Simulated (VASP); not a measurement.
# CsBi (Pm-3m) in VASP: notebook

Runs on CsBi. Level: PBE. Tasks: relaxation of cell and atoms, single point.

Program: VASP 6.6.1. These are calculated values, not measurements. Logs are shortened: lines on timing, memory, paths and dates and some standing lists are left out, and cuts for length are marked.

## (1) The cell of the first run

Symmetry: Pm-3m, No. 221, cubic system. The conventional cell has a = 4.573 Å, b = 4.573 Å, c = 4.573 Å, α = 90.00°, β = 90.00°, γ = 90.00°. Within 5.2 Å of Cs (site symmetry m-3m) lie 8 Bi at 3.96 Å and 6 Cs at 4.57 Å. Within 5.2 Å of Bi (site symmetry m-3m) lie 8 Cs at 3.96 Å and 6 Bi at 4.57 Å.

The cell was built from a structure type or drawn by symmetry, and may not be a known phase.

## (2) Relaxation of cell and atoms, PBE

INCAR

```
PREC     = Accurate       # precision mode
ENCUT    = 600            # plane-wave cutoff, eV
EDIFF    = 1E-6           # SCF threshold, eV
ISMEAR   = 0              # smearing method
SIGMA    = 0.1            # smearing width, eV
LREAL    = F              # projectors in reciprocal space
LASPH    = T              # aspherical terms in the spheres
NELM     = 100            # most SCF steps
ALGO     = Normal         # electronic algorithm
ISIF     = 3              # what is computed and relaxed
LWAVE    = F              # write WAVECAR
LCHARG   = F              # write CHGCAR
GGA      = PE             # functional
IBRION   = 2              # ionic algorithm
NSW      = 100            # ionic steps
EDIFFG   = -0.01          # ionic threshold
```

KPOINTS

```
Automatic mesh
0
Gamma
  12 12 12
```

POSCAR

```
CsBi
1.0
    4.5726144028      0.0000000000      0.0000000000
    0.0000000000      4.5726144028      0.0000000000
    0.0000000000      0.0000000000      4.5726144028
Cs Bi
1 1
Direct
    0.5000000000      0.5000000000      0.5000000000
    0.0000000000      0.0000000000      0.0000000000
```

Potentials or basis: VASP PAW PBE potentials, release 64 (Cs_sv, Bi_d).

The run is started by

```console
$ cat potpaw_PBE.64/Cs_sv/POTCAR potpaw_PBE.64/Bi_d/POTCAR > POTCAR
$ mpirun -np 1 vasp_std > vasp.out
```

OUTCAR:

```text
PREC = Accurate
   ENCUT = 600
   EDIFF = 1E-6
   ISMEAR = 0
   LREAL = F
   LASPH = T
   NELM = 100
   ISIF = 3
   GGA = PE
   IBRION = 2
   NSW = 100
   EDIFFG = -0.01

 ion  position               nearest neighbor table
   1  0.500  0.500  0.500-
   2  0.000  0.000  0.000-

  LATTYP: Found a simple cubic cell.
 ALAT       =     4.5726144028

  Lattice vectors:

 A1 = (   4.5726144028,   0.0000000000,   0.0000000000)
 A2 = (   0.0000000000,   4.5726144028,   0.0000000000)
 A3 = (   0.0000000000,   0.0000000000,   4.5726144028)

Analysis of symmetry for initial positions (statically):
=====================================================================
 Subroutine PRICEL returns:
 Original cell was already a primitive cell.

 Routine SETGRP: Setting up the symmetry group for a
 simple cubic supercell.

 Subroutine GETGRP returns: Found 48 space group operations
 (whereof 48 operations were pure point group operations)
 out of a pool of 48 trial point group operations.

The static configuration has the point symmetry O_h .

Analysis of symmetry for dynamics (positions and initial velocities):
=====================================================================
 Subroutine PRICEL returns:
 Original cell was already a primitive cell.

 Routine SETGRP: Setting up the symmetry group for a
 simple cubic supercell.

 Subroutine GETGRP returns: Found 48 space group operations
 (whereof 48 operations were pure point group operations)
 out of a pool of 48 trial point group operations.

The dynamic configuration has the point symmetry O_h .

 Subroutine INISYM returns: Found 48 space group operations
 (whereof 48 operations are pure point group operations),
 and found     1 'primitive' translations

----------------------------------------------------------------------------------------

                                     Primitive cell

  volume of cell :      95.6079

  direct lattice vectors                    reciprocal lattice vectors
     4.572614403  0.000000000  0.000000000     0.218693271  0.000000000  0.000000000
     0.000000000  4.572614403  0.000000000     0.000000000  0.218693271  0.000000000
     0.000000000  0.000000000  4.572614403     0.000000000  0.000000000  0.218693271

  length of vectors
     4.572614403  4.572614403  4.572614403     0.218693271  0.218693271  0.218693271

  position of ions in fractional coordinates (direct lattice)
     0.500000000  0.500000000  0.500000000
     0.000000000  0.000000000  0.000000000

  ion indices of the primitive-cell ions
   primitive index   ion index
                 1           1
                 2           2

----------------------------------------------------------------------------------------

 KPOINTS: Automatic mesh

Automatic generation of k-mesh.
 Grid dimensions read from file:
 generate k-points for:   12   12   12

 Generating k-lattice:

  Cartesian coordinates                     Fractional coordinates (reciprocal lattice)
     0.018224439  0.000000000  0.000000000     0.083333333  0.000000000  0.000000000
     0.000000000  0.018224439  0.000000000     0.000000000  0.083333333  0.000000000
     0.000000000  0.000000000  0.018224439     0.000000000  0.000000000  0.083333333

  Length of vectors
     0.018224439  0.018224439  0.018224439

  Shift w.r.t. Gamma in fractional coordinates (k-lattice)
     0.000000000  0.000000000  0.000000000

 Subroutine IBZKPT returns following result:
 ===========================================

 Found     84 irreducible k-points:

 Following reciprocal coordinates:
            Coordinates               Weight
  0.000000  0.000000  0.000000      1.000000
  0.083333  0.000000  0.000000      6.000000
  0.166667  0.000000  0.000000      6.000000
  0.250000  0.000000  0.000000      6.000000
  0.333333  0.000000  0.000000      6.000000
  0.416667  0.000000  0.000000      6.000000
[... 16 lines left out ...]
  0.333333  0.333333  0.000000     12.000000
  0.416667  0.333333  0.000000     24.000000
 [... further k-points ...]
   k-points           NKPTS =     84   k-points in BZ     NKDIM =     84   number of bands    NBANDS=     16
   number of dos      NEDOS =    301   number of ions     NIONS =      2
   total plane-waves  NPLWV =  64000
   dimension x,y,z NGX =    40 NGY =   40 NGZ =   40
   dimension x,y,z NGXF=    80 NGYF=   80 NGZF=   80
   ions per type =               1   1
   NGX,Y,Z   is equivalent  to a cutoff of  14.54, 14.54, 14.54 a.u.
   NGXF,Y,Z  is equivalent  to a cutoff of  29.09, 29.09, 29.09 a.u.
 SYSTEM =  unknown system
   PREC   = accura    normal or accurate (medium, high low for compatibility)
   ISTART =      0    job   : 0-new  1-cont  2-samecut
   ICHARG =      2    charge: 1-file 2-atom 10-const
   ISPIN  =      1    spin polarized calculation?
   LNONCOLLINEAR =      F non collinear calculations
   LSORBIT =      F    spin-orbit coupling
   LASPH  =      T    aspherical Exc in radial PAW
   ENCUT  =  600.0 eV  44.10 Ry    6.64 a.u.   9.13  9.13  9.13*2*pi/ulx,y,z
   NELM   =    100;   NELMIN=  2; NELMDL= -5     # of ELM steps
   EDIFF  = 0.1E-05   stopping-criterion for ELM
   LREAL  =      F    real-space projection
   EDIFFG = -.1E-01   stopping-criterion for IOM
   NSW    =    100    number of steps for IOM
   IBRION =      2    ionic relax: 0-MD 1-quasi-New 2-CG
   NFREE  =      1    steps in history (QN), initial steepest desc. (CG)
   ISIF   =      3    stress and relaxation
   ISYM   =      2    0-nonsym 1-usesym 2-fastsym
   POTIM  = 0.5000    time-step for ionic-motion
   TEBEG  =    0.0;   TEEND  =   0.0 temperature during run
   PSTRESS=    0.0 pullay stress
   NELECT =      24.0000    total number of electrons
   NUPDOWN=      -1.0000    fix difference up-down
   EMIN   =  10.00;   EMAX   =-10.00  energy-range for DOS
   EFERMI =   0.00;   METHOD = LEGACY
   ISMEAR =     0;   SIGMA  =   0.10  broadening in eV -4-tet -1-fermi 0-gaus
   EFERMI_NEDOS =   21; number of points for ismear=-14 and -15
   IALGO  =     38    algorithm
   IMIX   =      4    mixing-type and parameters
     AMIX     =   0.40;   BMIX     =  1.00
     AMIX_MAG =   1.60;   BMIX_MAG =  1.00
  volume/ion in A,a.u.               =      47.80       322.60
  Fermi-wavevector in a.u.,A,eV,Ry     =   1.032715  1.951549 14.510629  1.066501
  Thomas-Fermi vector in A             =   2.166927
   LORBIT       =      0    0 simple, 1 ext, 2 COOP (PROOUT), +10 PAW based schemes
   GGA     = PE    functional components
   LHFCALC =     F    Hartree Fock is set to
   AEXX    =    0.0000 exact exchange contribution
   IVDW    =     0    specifies the selected vdW correction
   LEPSILON=     F    determine dielectric tensor
   LRPA    =     F    only Hartree local field effects (RPA)
 conjugate gradient relaxation of ions
 non-spin polarized calculation
 Gauss-broadening in eV      SIGMA  =   0.10
  energy-cutoff  :      600.00
  volume of cell :       95.61
 maximum number of plane-waves:      3218
 NGX is ok and might be reduce to    40
   NGX = 19   NGY = 19   NGZ = 19

 number of electron      24.0000000 magnetization

 Free energy of the ion-electron system (eV)
  ---------------------------------------------------
  ext. energy  EPLUGINS =         0.00000000
  ---------------------------------------------------
  free energy    TOTEN  =        -4.66555081 eV

  energy without entropy =       -4.65106960  energy(sigma->0) =       -4.65831021

 E-fermi :   2.6008     XC(G=0):  -8.1948

 val. band max:        2.6000116474   @ k =   0.5000   0.1667   0.0000
 cond. band min:       2.6369087591   @ k =   0.3333   0.2500   0.1667
 fundamental gap:      0.0368971117
 Fermi energy:         2.6007589771

 k-point     1 :       0.0000    0.0000    0.0000
  band No.  band energies     occupation
      1     -19.6012      2.00000
      2     -19.6012      2.00000
      3     -19.6012      2.00000
      4     -19.5939      2.00000
      5     -19.5939      2.00000
      6     -19.1069      2.00000
[... 8 lines left out ...]
     15       5.1092      0.00000
     16       5.2650      0.00000

 k-point     2 :       0.0833    0.0000    0.0000
  band No.  band energies     occupation
      1     -19.6013      2.00000
      2     -19.6013      2.00000
      3     -19.6012      2.00000
      4     -19.5939      2.00000
      5     -19.5934      2.00000
      6     -19.1052      2.00000
[... 8 lines left out ...]
     15       5.2781      0.00000
     16       5.6661      0.00000

 k-point     3 :       0.1667    0.0000    0.0000
  band No.  band energies     occupation
      1     -19.6017      2.00000
      2     -19.6017      2.00000
      3     -19.6011      2.00000
      4     -19.5939      2.00000
      5     -19.5920      2.00000
      6     -19.1004      2.00000
[... 8 lines left out ...]
     15       5.6443      0.00000
     16       6.5164      0.00000

 k-point     4 :       0.2500    0.0000    0.0000
  band No.  band energies     occupation
      1     -19.6022      2.00000
      2     -19.6022      2.00000
      3     -19.6011      2.00000
      4     -19.5938      2.00000
      5     -19.5902      2.00000
      6     -19.0939      2.00000
[... 8 lines left out ...]
     15       6.1970      0.00000
     16       7.4217      0.00000

 k-point     5 :       0.3333    0.0000    0.0000
  band No.  band energies     occupation
      1     -19.6027      2.00000
      2     -19.6027      2.00000
      3     -19.6010      2.00000
      4     -19.5938      2.00000
      5     -19.5883      2.00000
      6     -19.0873      2.00000
[... 8 lines left out ...]
     15       6.8635      0.00000
     16       8.2423      0.00000

 k-point     6 :       0.4167    0.0000    0.0000
  band No.  band energies     occupation
      1     -19.6031      2.00000
      2     -19.6031      2.00000
      3     -19.6010      2.00000
      4     -19.5937      2.00000
      5     -19.5869      2.00000
      6     -19.0825      2.00000
[... 8 lines left out ...]
     15       7.4914      0.00000
     16       8.1316      0.00000
[... 267 lines left out ...]
 k-point    21 :       0.4167    0.2500    0.0000
  band No.  band energies     occupation
      1     -19.6082      2.00000
      2     -19.6029      2.00000
      3     -19.6020      2.00000
      4     -19.5914      2.00000
      5     -19.5854      2.00000
      6     -19.0660      2.00000
[... 8 lines left out ...]
     15       6.7497      0.00000
     16       7.8203      0.00000

 k-point    22 :       0.5000    0.2500    0.0000
  band No.  band energies     occupation
      1     -19.6086      2.00000
      2     -19.6031      2.00000
      3     -19.6020      2.00000
      4     -19.5913      2.00000
      5     -19.5849      2.00000
      6     -19.0641      2.00000
[... 8 lines left out ...]
     15       6.8070      0.00000
     16       7.9194      0.00000

 k-point    23 :       0.3333    0.3333    0.0000
  band No.  band energies     occupation
      1     -19.6092      2.00000
      2     -19.6025      2.00000
      3     -19.6025      2.00000
      4     -19.5909      2.00000
      5     -19.5853      2.00000
      6     -19.0636      2.00000
[... 8 lines left out ...]
     15       6.5585      0.00000
     16       7.5476      0.00000

 k-point    24 :       0.4167    0.3333    0.0000
  band No.  band energies     occupation
      1     -19.6107      2.00000
      2     -19.6029      2.00000
      3     -19.6025      2.00000
      4     -19.5906      2.00000
      5     -19.5842      2.00000
      6     -19.0579      2.00000
[... 8 lines left out ...]
     15       6.5026      0.00000
     16       7.4896      0.00000

 [... further k-points ...]

------------------------ aborting loop because EDIFF is reached ----------------------------------------

  FORCE on cell =-STRESS in cart. coord.  units (eV):
  Direction    XX          YY          ZZ          XY          YZ          ZX
  --------------------------------------------------------------------------------------
  -------------------------------------------------------------------------------------
  Total        0.0098526      0.0098526      0.0098526     -0.0000000     -0.0000000     -0.0000000
  in kB        0.1651086      0.1651086      0.1651086     -0.0000000     -0.0000000     -0.0000000
  external PRESSURE =       0.1651086 kB  Pullay stress =       0.0000000 kB

 VOLUME and BASIS-vectors are now :
 -----------------------------------------------------------------------------
  energy-cutoff  :      600.00
  volume of cell :       95.61
      direct lattice vectors                 reciprocal lattice vectors
     4.572614403  0.000000000  0.000000000     0.218693271  0.000000000  0.000000000
     0.000000000  4.572614403  0.000000000     0.000000000  0.218693271  0.000000000
     0.000000000  0.000000000  4.572614403     0.000000000  0.000000000  0.218693271

 POSITION                                       TOTAL-FORCE (eV/Angst)
 -----------------------------------------------------------------------------------
      2.28631      2.28631      2.28631         0.000000      0.000000      0.000000
      0.00000      0.00000      0.00000         0.000000      0.000000      0.000000
 -----------------------------------------------------------------------------------
    total drift:                               -0.000000      0.000000     -0.000000

  FREE ENERGIE OF THE ION-ELECTRON SYSTEM (eV)
  ---------------------------------------------------
  free  energy   TOTEN  =        -4.6655508079 eV

  energy  without entropy=       -4.6510696025  energy(sigma->0) =       -4.65831021

 reached required accuracy - stopping structural energy minimisation
```

Run time: 2.1 min. Hardware: 1 thread of AMD EPYC 9R14 (Zen 4), shared host; peak memory 0.32 GiB.

What came out:

```
Free energy             : -4.6656 eV
Pressure after relaxing : 0.0 GPa
Band gap on the k mesh  : zero (bands 12 and 13 overlap by 2.22 eV)
```

Final structure:
```
CELL_PARAMETERS angstrom
4.57261 0.00000 0.00000
0.00000 4.57261 0.00000
0.00000 0.00000 4.57261
ATOMIC_POSITIONS crystal
Cs 0.50000 0.50000 0.50000
Bi 0.00000 0.00000 0.00000
```

Levels at points of the mesh, in eV from the Fermi level:
```csv
k point,band 10,band 11,band 12,band 13,band 14,band 15
"(0.00, 0.00, 0.00)",-8.45,0.72,0.72,0.72,2.51,2.51
"(0.50, 0.00, 0.00)",-8.25,-1.96,0.39,0.39,3.42,5.18
"(0.50, 0.50, 0.00)",-8.34,-0.77,-0.77,1.02,2.60,3.57
"(0.50, 0.50, 0.50)",-8.71,-1.49,-1.49,-1.49,5.70,5.70
```

Caveat: the relaxation stopped at its first step, so nothing moved; spin-orbit coupling is left out, which moves the levels of the heavy elements.

## (3) Single point, PBE

INCAR

```
PREC = Accurate ; ENCUT = 520
EDIFF = 1E-7 ; ISMEAR = 0
SIGMA = 0.1 ; LREAL = False
LASPH = True ; NELM = 100
ALGO = Normal ; ISIF = 2
LWAVE = False ; LCHARG = False
GGA = PE ; NBANDS = 19
```

KPOINTS

```
regular mesh
0
Gamma
  12 12 12
```

POSCAR is that of step 2.

Potentials or basis: VASP PAW PBE potentials, release 64 (Cs_sv, Bi_d).

The run is started by

```console
$ cat potpaw_PBE.64/Cs_sv/POTCAR potpaw_PBE.64/Bi_d/POTCAR > POTCAR
$ mpirun -np 1 vasp_std > vasp.out
```

Run time: 1.8 min. Hardware: 1 thread of AMD EPYC 9R14 (Zen 4), shared host; peak memory 0.27 GiB.

Results (log left out):

| Quantity | Value |
| --- | --- |
| Free energy | -4.6656 eV |
| Pressure | 0.0 GPa |
| Band gap on the k mesh | zero (bands 12 and 13 overlap by 2.22 eV) |

Levels at points of the mesh, in eV from the Fermi level:
```tsv
k point	band 9	band 10	band 11	band 12	band 13	band 14	band 15	band 16
(0.00, 0.00, 0.00)	-8.45	-8.45	0.72	0.72	0.72	2.51	2.51	2.66
(0.50, 0.00, 0.00)	-8.38	-8.25	-1.96	0.39	0.39	3.42	5.18	5.33
(0.50, 0.50, 0.00)	-8.84	-8.34	-0.77	-0.77	1.02	2.60	3.57	4.65
(0.50, 0.50, 0.50)	-8.71	-8.71	-1.49	-1.49	-1.49	5.70	5.70	5.70
```

Caveat: spin-orbit coupling is left out, which moves the levels of the heavy elements.

## (4) Relaxation of cell and atoms, PBE

This run uses another cell than the first one, of 41.89 Å³/atom.

INCAR

```
ALGO = Normal
EDIFF = 1E-6
EDIFFG = -0.01
ENCUT = 600
GGA = PE
IBRION = 2
ISIF = 3
ISMEAR = 0
LASPH = True
LCHARG = False
LREAL = False
LWAVE = False
NELM = 100
NSW = 100
PREC = Accurate
SIGMA = 0.1
```

KPOINTS

```
k-points
0
Gamma
  12 12 12
```

POSCAR

```
CsBi
1.0
    4.3756503200      0.0000000000      0.0000000000
    0.0000000000      4.3756503200      0.0000000000
    0.0000000000      0.0000000000      4.3756503200
Cs Bi
1 1
Direct
    0.5000000000      0.5000000000      0.5000000000
    0.0000000000      0.0000000000      0.0000000000
```

The run is started by

```console
$ cat potpaw_PBE.64/Cs_sv/POTCAR potpaw_PBE.64/Bi_d/POTCAR > POTCAR
$ mpirun -np 1 vasp_std > vasp.out
```

Wall time 4.7 min (1 thread of AMD EPYC 9R14 (Zen 4), shared host); peak memory 0.28 GiB.

Results (log left out):

```yaml
Free_energy: -4.6639 eV
Relaxed_volume: 47.81 Å³/atom
Relaxed_cell: a = 4.573 Å, b = 4.573 Å, c = 4.573 Å, α = 90.00°, β = 90.00°, γ = 90.00°
Space_group_after_relaxing_to_0.1_Å: Pm-3m (No. 221)
Energy_gained_by_relaxing: 37.7 meV/atom
Ionic_steps: 4
Pressure_after_relaxing: 0.0 GPa
Band_gap_on_the_k_mesh: zero (bands 12 and 13 overlap by 2.22 eV)
```

The path:
| step | energy change (eV) | largest force (eV/Å) | pressure (GPa) | volume (Å³) |
| --- | --- | --- | --- | --- |
| 1 | 0.0000 | 0.0000 | 2.32 | 83.78 |
| 2 | -0.0671 | 0.0000 | 0.65 | 91.34 |
| 3 | -0.0753 | 0.0000 | -0.09 | 96.28 |
| 4 | -0.0755 | 0.0000 | 0.01 | 95.61 |

Final structure:
```
CELL_PARAMETERS angstrom
4.57267 0.00000 0.00000
0.00000 4.57267 0.00000
0.00000 0.00000 4.57267
ATOMIC_POSITIONS crystal
Cs 0.50000 0.50000 0.50000
Bi 0.00000 0.00000 0.00000
```

Levels at points of the mesh, in eV from the Fermi level:
| k point | band 10 | band 11 | band 12 | band 13 | band 14 | band 15 |
| --- | --- | --- | --- | --- | --- | --- |
| (0.00, 0.00, 0.00) | -8.45 | 0.72 | 0.72 | 0.72 | 2.51 | 2.51 |
| (0.50, 0.00, 0.00) | -8.25 | -1.96 | 0.39 | 0.39 | 3.42 | 5.18 |
| (0.50, 0.50, 0.00) | -8.34 | -0.77 | -0.77 | 1.02 | 2.60 | 3.57 |
| (0.50, 0.50, 0.50) | -8.71 | -1.49 | -1.49 | -1.49 | 5.70 | 5.70 |

Caveat: spin-orbit coupling is left out, which moves the levels of the heavy elements.

## (5) Overview

| task | cell | cutoff (eV) | gap on the mesh (eV) | pressure (GPa) |
| --- | --- | --- | --- | --- |
| relaxation of cell and atoms | relaxed from a = 4.573 Å, 2 atoms | 600 | none | 0.0 |
| single point | a = 4.573 Å, 2 atoms | 520 | none | 0.0 |
| relaxation of cell and atoms | relaxed from a = 4.376 Å, 2 atoms | 600 | none | 0.0 |

Alike in all rows: level PBE; potentials or basis VASP PAW PBE potentials, release 64 (Cs_sv, Bi_d); no spin polarisation; k mesh 12 × 12 × 12; smearing gaussian 0.1 eV.

Caveats: spin-orbit coupling is left out, which moves the levels of the heavy elements; the relaxation stopped at its first step, so nothing moved (at least some runs).

Absolute energies hang on the potentials; compare differences alone.

The gap in the log of VASP goes by the Fermi energy; the results here count the filled bands.